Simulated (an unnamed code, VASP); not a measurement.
# BeS (honeycomb BeS, 1 layer): VASP beside the unnamed code

Wanted: the spread between two codes on one cell, functional and k mesh. The structure shown is the end of the unnamed-code relaxation below.

Main program and level: unnamed code; plane waves, with VASP 6.6.1 beside it; PBE.

## Step 1: The starting structure

The cell holds 2 atoms: 1 S and 1 Be. Cell: a = 3.454 Å, b = 3.454 Å, c = 15.000 Å, α = 90.0°, β = 90.0°, γ = 120.0°. Vacuum lies along c.

## Step 2: unnamed code: relaxation, PBE

The unnamed code runs on its default PAW (the set named soft_2) files.

This run makes the geometry at which the two programs are then compared.

Contents of input.yaml:

```yaml
crystal:
  lattice:
    - [3.46, 0.0, 0.0]
    - [-1.73, 2.9964478971, 0.0]
    - [0.0, 0.0, 15.0]
  atoms:
    - { symbol: S, position: [0.6666666667, 0.3333333333, 0.5] }
    - { symbol: Be, position: [0.3333333333, 0.6666666667, 0.5] }
kpoints:
  mp_grid: { grid: [12, 12, 1] }
hamiltonian:
  xc: pbe
scf:
  occupations: { method: fermi_dirac, width: 0.05 }
  convergence: { dr2_threshold: 1.0e-08 }
efield:
  axis: 3
  dipole_correction: true
  ramp_position: 0.97
  ramp_width: 0.04
relax:
  f_tol: 0.01
  cell: { fix: [c, alpha, beta] }
output:
  write_potential: true
  write_density: true
  volumetric_format: npy
```

Started as:

```
> dft run input.yaml --threads 2 --pin off --max-ram 4096MiB --backend cpu --events-out ev --progress --plain --runs-dir out
```

Numbers of over 12 decimals in the logs are rounded to 6 here.

Output:

```text
Warning: relax.cell: scf.convergence.dr2_threshold = 1e-8 eV is looser than the 2e-10 eV advised for a relaxation that steers and ends on the stress (1e-10 eV for each atom of the cell: 2). What an SCF threshold leaves in a stress goes as its square root, and in the free energy as the threshold itself, and one threshold admits the most on a small cell: [figures from the program's tests cut] Set scf.convergence.dr2_threshold to 2e-10 eV or tighter. The threshold is an SCF's pass mark: one that does not reach it within its budget of iterations ends unconverged, or closes short of it on a stop that the run arms, and scf.convergence.dr2_threshold's page says what that costs each kind of run
Engine: dft, x86_64-unknown-linux-gnu
Pseudopotentials: kind: paw
Pseudopotential: S, paw, valence charge 6, recommended cutoff 420 eV (normal), S.paw
Pseudopotential: Be, paw, valence charge 2, recommended cutoff 420 eV (normal), Be.paw
Functional definition: PBE
  parameter kappa = 0.804
  parameter beta = 0.066725
  exchange = pbe_x(kappa = kappa, mu = beta*pi^2/3)
  correlation = pbe_c(beta = beta)
Crystal: 2 atoms, lattice volume = 155.516 Å³
Basis set: ecut = 420 eV, 3057 PW (Γ), exchange–correlation on 48×48×216 points (8 copies of the dense FFT grid, shifted against one another)
Bands: 8, of which v1, the nominal top of the filled ones, is band 4 counted from 1 (3 counted from 0)
Symmetry: 6 space group operations
k-points: 19 of 144 (time reversal used)
Non-local potential: S, projectors of the file, l = 0: 2, l = 1: 2, l = 2: 2
Non-local potential: Be, projectors of the file, l = 0: 2, l = 1: 2, l = 2: 1
PAW form: soft (Blöchl's): semilocal exchange-correlation on the pseudo side does not see the compensation charge
PAW one-centre angular grid: S, 110 points (default); XC on 64 Gauss nodes
PAW one-centre angular grid: Be, 110 points (default); XC on 64 Gauss nodes
Initial density: superposition of atomic densities (neutral atoms: chi_scale 0, normalization atom), corrected by the library's trained network
Initial wavefunctions: pseudopotential atomic-orbital guess
Functional: x = pbe(κ = 0.804, μ = 0.219515), c = pbe(β = 0.066725)
SCF iter   1: F=—  HF=-996.560956 eV  |F-HF|=—  |Δ(HF+E_count)|=         —  Δρ=9.16e-4  dr2=6.45e-3  ethr=1.77e-3  p=-0.001 e·Å  D=-8.46e-4 V/Å  ΔV_dip=0.01 eV  dr2_dipole=8.09e-7  V_vac-E_F(+/−)=3.73/3.72 eV  ⟨swp⟩=8.5  Hψ=1529  notcnv=0
efield: sawtooth ramp at fractional position 0.9700 (set: `efield.ramp_position`, or a place that a band, a saddle search or an elastic batch's reference lends), width 0.0400; the density the first Hamiltonian is built on has a dipole p = -0.001 e·Å; the dipole correction subtracts the counter field D = -8.46e-4 V/Å, which shifts the + side's vacuum level by +0.01 eV against the − side's; the planar-averaged density in the ramp window peaks in size at 9.3e-5 e/Å³
preconditioner: auto → none  [insulator: Δε(μ)=4.430 eV  Ē_g=11.268 eV  σ=0.050 eV  W_gap=1.00  n_scr=6 (ndim 8)  ℏωp=8.4 eV  f_vac=0.698  D(μ)=0.00/eV (n_scr^D=0)  ε∞_Penn≈1.6]
SCF iter   2: F=—  HF=-996.557439 eV  |F-HF|=—  |Δ(HF+E_count)|=   3.52e-3  Δρ=4.71e-4  dr2=9.46e-4  ethr=8.06e-5  p=-0.000 e·Å  D=-1.60e-4 V/Å  ΔV_dip=0.00 eV  dr2_dipole=1.83e-8  V_vac-E_F(+/−)=4.00/4.00 eV  ⟨swp⟩=2.8  Hψ=432  notcnv=0
SCF iter   3: F=—  HF=-996.557057 eV  |F-HF|=—  |Δ(HF+E_count)|=   3.81e-4  Δρ=1.69e-4  dr2=6.51e-5  ethr=1.18e-5  p=-0.000 e·Å  D=-4.26e-4 V/Å  ΔV_dip=0.01 eV  dr2_dipole=7.81e-7  V_vac-E_F(+/−)=4.17/4.16 eV  ⟨swp⟩=2.4  Hψ=271  notcnv=0
SCF iter   4: F=—  HF=-996.557045 eV  |F-HF|=—  |Δ(HF+E_count)|=   1.29e-5  Δρ=7.23e-5  dr2=1.96e-5  ethr=8.14e-7  p=0.000 e·Å  D=5.19e-4 V/Å  ΔV_dip=-0.01 eV  dr2_dipole=1.55e-6  V_vac-E_F(+/−)=4.18/4.19 eV  ⟨swp⟩=2.0  Hψ=288  notcnv=0
SCF iter   5: F=—  HF=-996.557052 eV  |F-HF|=—  |Δ(HF+E_count)|=   7.28e-6  Δρ=2.29e-5  dr2=2.86e-6  ethr=2.45e-7  p=-0.000 e·Å  D=-3.05e-4 V/Å  ΔV_dip=0.00 eV  dr2_dipole=5.12e-7  V_vac-E_F(+/−)=4.19/4.19 eV  ⟨swp⟩=2.2  Hψ=265  notcnv=0
SCF iter   6: F=—  HF=-996.557053 eV  |F-HF|=—  |Δ(HF+E_count)|=   1.60e-6  Δρ=1.10e-5  dr2=1.41e-7  ethr=3.58e-8  p=0.000 e·Å  D=1.80e-5 V/Å  ΔV_dip=-0.00 eV  dr2_dipole=2.39e-9  V_vac-E_F(+/−)=4.19/4.19 eV  ⟨swp⟩=2.1  Hψ=196  notcnv=0
SCF iter   7: F=-996.557055 eV  HF=-996.557055 eV  |F-HF|=4.54e-8  |Δ(HF+E_count)|=   2.02e-6  Δρ=1.69e-6  dr2=3.20e-9  ethr=1.25e-10  p=0.000 e·Å  D=1.63e-6 V/Å  ΔV_dip=-0.00 eV  dr2_dipole=4.27e-12  V_vac-E_F(+/−)=4.19/4.19 eV  ⟨swp⟩=7.1  Hψ=928  notcnv=0
SCF 1 converged in 7 iterations: F = -996.557055 eV  dr2 = 3.20e-9
[...]
efield: sawtooth ramp at fractional position 0.9700 (set: `efield.ramp_position`, or a place that a band, a saddle search or an elastic batch's reference lends), width 0.0400; the density the first Hamiltonian is built on has a dipole p = -0.000 e·Å; the dipole correction subtracts the counter field D = -3.16e-6 V/Å, which shifts the + side's vacuum level by +0.00 eV against the − side's; the planar-averaged density in the ramp window peaks in size at 4.7e-8 e/Å³
[...]
SCF 3 converged in 5 iterations: F = -996.557248 eV  dr2 = 4.22e-10
relax step   3: F+E_penalty+E_count = -996.55724846 eV  Δ(F+E_penalty+E_count) = -5.731e-5 eV  max|allowed force component| = 9.655e-7 eV/Å  Δτ_max = 0.0000 Å  P = +0.000 GPa  Ω = 155.009 Å³  energy of the carried Pulay correction = +6.267e-6 eV  fix = [c, alpha, beta]  reactions: c +0.000 GPa  (5 SCF iters, accepted)
Initial wavefunctions: pseudopotential atomic-orbital guess (no wavefunctions were taken with the density)
iter 1 solved again at ethr=1.42e-5 eV; its pass at ethr=3.10e-3 eV (dr2=1.14e-3 eV) is discarded
SCF iter   1: F=—  HF=-996.557271 eV  |F-HF|=—  |Δ(HF+E_count)|=         —  Δρ=3.37e-6  dr2=7.15e-9  ethr=1.42e-5  p=-0.000 e·Å  D=-2.67e-6 V/Å  ΔV_dip=0.00 eV  dr2_dipole=6.95e-11  V_vac-E_F(+/−)=4.19/4.19 eV  ⟨swp⟩=2.4  Hψ=1931  notcnv=0
efield: sawtooth ramp at fractional position 0.9700 (set: `efield.ramp_position`, or a place that a band, a saddle search or an elastic batch's reference lends), width 0.0400; the density the first Hamiltonian is built on has a dipole p = -0.000 e·Å; the dipole correction subtracts the counter field D = -2.67e-6 V/Å, which shifts the + side's vacuum level by +0.00 eV against the − side's; the planar-averaged density in the ramp window peaks in size at 4.7e-8 e/Å³
eigensolver tolerance schedule: the retry pair's looser diagonalisation over-reported the residual by 158838.07 of it (diagonalisation noise at an unbounded share of the residual, at the tolerance the schedule requests for it); recorded, not acted on — ethr = c·dr2/N_el stays at c = 1.0e-1
preconditioner: auto → none  [insulator: Δε(μ)=4.476 eV  Ē_g=11.387 eV  σ=0.050 eV  W_gap=1.00  n_scr=6 (ndim 8)  ℏωp=8.4 eV  f_vac=0.691  D(μ)=0.00/eV (n_scr^D=0)  ε∞_Penn≈1.5]
SCF iter   2: F=—  HF=-996.557242 eV  |F-HF|=—  |Δ(HF+E_count)|=   2.88e-5  Δρ=1.69e-6  dr2=2.78e-9  ethr=8.94e-11  p=0.000 e·Å  D=3.70e-6 V/Å  ΔV_dip=-0.00 eV  dr2_dipole=4.36e-11  V_vac-E_F(+/−)=4.19/4.19 eV  ⟨swp⟩=12.9  Hψ=1339  notcnv=0
SCF iter   3: F=-996.557242 eV  HF=-996.557242 eV  |F-HF|=2.18e-11  |Δ(HF+E_count)|=  4.37e-10  Δρ=1.03e-6  dr2=7.47e-10  ethr=3.47e-11  p=0.000 e·Å  D=6.97e-7 V/Å  ΔV_dip=-0.00 eV  dr2_dipole=2.34e-13  V_vac-E_F(+/−)=4.19/4.19 eV  ⟨swp⟩=6.0  Hψ=766  notcnv=0
SCF 4 converged in 3 iterations: F = -996.557242 eV  dr2 = 7.47e-10
relax step   4: F+E_penalty+E_count = -996.55724185 eV  Δ(F+E_penalty+E_count) = +6.613e-6 eV  max|allowed force component| = 5.232e-6 eV/Å  Δτ_max = 0.0000 Å  P = +0.000 GPa  Ω = 155.009 Å³  fix = [c, alpha, beta]  reactions: c +0.000 GPa  stress off target by 3.18e-4 GPa on what of the cell is left free  SCF on the basis re-selected at this cell (its energy is not comparable with the rows above)  (3 SCF iters)
basis re-selected at this cell: Δ(F+E_penalty+E_count) = +6.613e-6 eV, ΔP = -0.000 GPa vs the last step (what re-selecting the basis moved, of the pressure what is left beyond the Pulay correction that the steps carried, after the strain that the cell walked since its last selection, with what the two solves' SCF thresholds leave and, on support functions, any second-order correction that the steps lacked; it is no m [...]
WARN: The output density's exchange-correlation potential varies sharply where the density is thin. Do not read a vacuum level from v_tot or v_xc, or from such a field of the output density. On a cell that repeats whose density bears no net charge and no dipole along the vacuum's axis use v_es (v_loc + v_h of the components); under efield.dipole_correction with no amplitude use v_es + v_field, which holds any externa [...]
SCF converged after 3 iterations
Free energy (F): -996.557242 eV
Harris-Foulkes:  -996.557242 eV  (|F-HF|=2.18e-11)
Internal energy: -996.557242 eV  (E = F + TS)
E sigma→0 (E₀):  -996.557242 eV
Fermi energy:    -2.122016 eV
Dipole field:    D = 0.000001 V/Å  (p = 0.000001 e·Å, saw-weighted, corrected)
Work function:   Φ+ = 4.1942 eV   Φ− = 4.1942 eV
Levels:          The Fermi level and band energies are counted from a zero that moves with the ramp; work functions are not
--- Per-component energies (eV) ---
  E_band       = -70.060511
  E_kinetic    = 126.800837
  E_local      = -1188.062524  (includes V_loc(G=0)·N_el)
  E_nonlocal   = 33.017638
  E_hartree    = 536.039017
  E_xc         = -116.329962
  E_vxc        = -107.410671  (∫ρ·V_xc dr)
  E_paw        = -660.017165  (= ΣΔE_a)
  E_vpaw       = -6.483828  (= ΣTr[D̂ρ^β])
  E_aug_tail   = 0.000001  (compensation charges beyond the density's cutoff)
  E_efield     = 0.000000  (sawtooth field / dipole correction)
  E_vefield    = -0.000002  (∫n·V_field dr)
  E_ewald      = 271.994916
  E_smearing   = -0.000000  (= −TS)
  E_closure    = -0.000000  (closes the sum)
  Σ components = -996.557242   (vs F -996.557242, Δ=0.00e0)
--- Forces (eV/Å), atoms counted from 1 ---
  atom   1  S      0.00000000     0.00000000     0.00000478
  atom   2  Be    -0.00000000     0.00000000    -0.00000569
  max |Σ_I F_I| component: 9.07e-7 eV/Å
--- Stress (GPa, compression-positive) ---
        0.000318       0.000000       0.000000
        0.000000       0.000318      -0.000000
        0.000000      -0.000000       0.000038
  P = ⅓ Tr σ = 0.0002 GPa (0.002 kbar)
--- Band table (eV; the first three rows and the last of 19) ---
  k-point 0: bands = ["-16.5112", "-6.4032", "-4.9070", "-4.9070", "0.6311", "1.9318", "2.2126", "2.2161"]
  k-point 1: bands = ["-16.4560", "-6.3209", "-5.2650", "-5.0348", "0.7922", "2.0220", "2.0449", "2.4923"]
  k-point 2: bands = ["-16.2978", "-6.1156", "-6.0806", "-5.3477", "1.1270", "1.9428", "2.2350", "2.9327"]
  k-point 18: bands = ["-15.3217", "-8.1804", "-8.0357", "-4.3509", "0.2578", "3.7324", "5.0682", "5.3432"]
--- Relaxed structure (3 steps of the walk, 3 accepted, 1 SCFs on fresh bases) ---
  F+E_penalty+E_count = -996.55724185 eV   max|allowed force component| = 5.232e-6 eV/Å   (the final SCF, on the basis selected at the relaxed cell)
  cell:  # Å, volume = 155.0086 Å³
    - [3.454354, 0.0, 0]
    - [-1.727177, 2.991559, 0]
    - [0, 0, 15.0]
  atoms:
    - { symbol: S, position: [0.666667, 0.333333, 0.500000] }
    - { symbol: Be, position: [0.333333, 0.666667, 0.500000] }
```

The job ended after 6.7 s (2 threads of AMD EPYC 7R43 (Zen 3), shared host; peak memory 0.44 GiB).

In the SCF lines HF is the Harris–Foulkes energy and dr2 the Hartree energy of the density residual, in eV; the loop may stop once dr2 is under the threshold and the program's other checks hold. Hψ counts applications of the Hamiltonian.

## Step 3: VASP: single point, PBE

The same cell, functional, mesh and smearing now go to VASP, with its own data sets.

Lines of VASP's logs that name or quote its potential files are left out.

Contents of INCAR:

```
SYSTEM = BeS
PREC = Accurate
ENCUT = 520
EDIFF = 1E-7
ISMEAR = -1
SIGMA = 0.05
LREAL = .FALSE.
LASPH = .TRUE.
NELM = 80
ALGO = Normal
ISIF = 2
LWAVE = .FALSE.
LCHARG = .FALSE.
LDIPOL = .TRUE.
IDIPOL = 3
DIPOL = 0.5 0.5 0.500
GGA = PE
NBANDS = 11
```

Contents of POSCAR:

```
BeS
1.0
    3.4543543862      0.0000000000      0.0000000000
   -1.7271771931      2.9915586522      0.0000000000
    0.0000000000      0.0000000000     15.0000000000
S Be
1 1
Direct
    0.6666666667      0.3333333333      0.4999998733
    0.3333333333      0.6666666667      0.5000001267
```

Contents of KPOINTS:

```
regular mesh
0
G
  12 12 1
  0 0 0
```

The projector-augmented-wave data sets are S and Be (PBE family, release 64).

Started as:

```
> mpirun -np 1 vasp_std > vasp.out
```

Output:

```text
[banner, memory and clock lines left out]
POSCAR found type information on POSCAR S Be
 POSCAR found :  2 types and       2 ions
 LDA part: xc-table for (Slater+PW92), standard interpolation
 POSCAR, INCAR and KPOINTS ok, starting setup
 FFT: planning ... GRIDC
 FFT: planning ... GRID_SOFT
 FFT: planning ... GRID
 WAVECAR not read
 entering main loop
N       E                     dE             d eps       ncg     rms          rms(c)
DAV:   1     0.488116204823E+02    0.48812E+02   -0.25608E+03   418   0.491E+02
DAV:   2    -0.316148857021E+01   -0.51973E+02   -0.46042E+02   561   0.948E+01
DAV:   3    -0.978333621148E+01   -0.66218E+01   -0.65957E+01   518   0.416E+01
DAV:   4    -0.995387965668E+01   -0.17054E+00   -0.17048E+00   625   0.796E+00
DAV:   5    -0.995607846982E+01   -0.21988E-02   -0.21987E-02   628   0.794E-01    0.505E+00
DAV:   6    -0.969414659690E+01    0.26193E+00   -0.37139E-01   558   0.242E+00    0.372E+00
DAV:   7    -0.961179403054E+01    0.82353E-01   -0.33779E-01   587   0.255E+00    0.111E+00
DAV:   8    -0.960689880020E+01    0.48952E-02   -0.20971E-02   584   0.645E-01    0.143E-01
DAV:   9    -0.960638832259E+01    0.51048E-03   -0.98433E-04   548   0.196E-01    0.759E-02
DAV:  10    -0.960550361676E+01    0.88471E-03   -0.10094E-03   518   0.125E-01    0.587E-02
DAV:  11    -0.960522442815E+01    0.27919E-03   -0.55616E-04   518   0.103E-01    0.612E-02
DAV:  12    -0.960541741134E+01   -0.19298E-03   -0.26505E-04   432   0.677E-02    0.570E-02
DAV:  13    -0.960555281280E+01   -0.13540E-03   -0.11085E-05   522   0.161E-02    0.216E-02
DAV:  14    -0.960584969837E+01   -0.29689E-03   -0.30476E-05   524   0.220E-02    0.333E-02
DAV:  15    -0.960601143200E+01   -0.16173E-03   -0.14136E-05   515   0.144E-02    0.116E-02
DAV:  16    -0.960609808366E+01   -0.86652E-04   -0.74072E-06   498   0.847E-03    0.785E-03
DAV:  17    -0.960611951661E+01   -0.21433E-04   -0.13021E-06   467   0.380E-03    0.138E-03
DAV:  18    -0.960612408927E+01   -0.45727E-05   -0.22883E-07   491   0.144E-03    0.116E-03
DAV:  19    -0.960612486222E+01   -0.77295E-06   -0.21321E-08   481   0.475E-04    0.241E-04
DAV:  20    -0.960612516294E+01   -0.30073E-06   -0.85909E-09   486   0.256E-04    0.900E-05
DAV:  21    -0.960612522111E+01   -0.58171E-07   -0.12295E-09   468   0.917E-05
   1 F= -.96061252E+01 E0= -.96061252E+01  d E =-.104391E-09
```

(Part 1 of 2 ends here.)

[Lines on the potential files, build, host, timing and source positions are cut from VASP's logs without a mark.]

[Logs are printed without paths, hosts, clocks, repeated set-up lines and the standing remarks that a program may print on its own settings, such as how far it seeks lower states.]

[Hosts, paths, dates, database ids (printed as entryN), source tags and the programs' standing remarks are cut or masked in the printed files.]

[VASP runs that did not converge can be left out without a line of their own.]
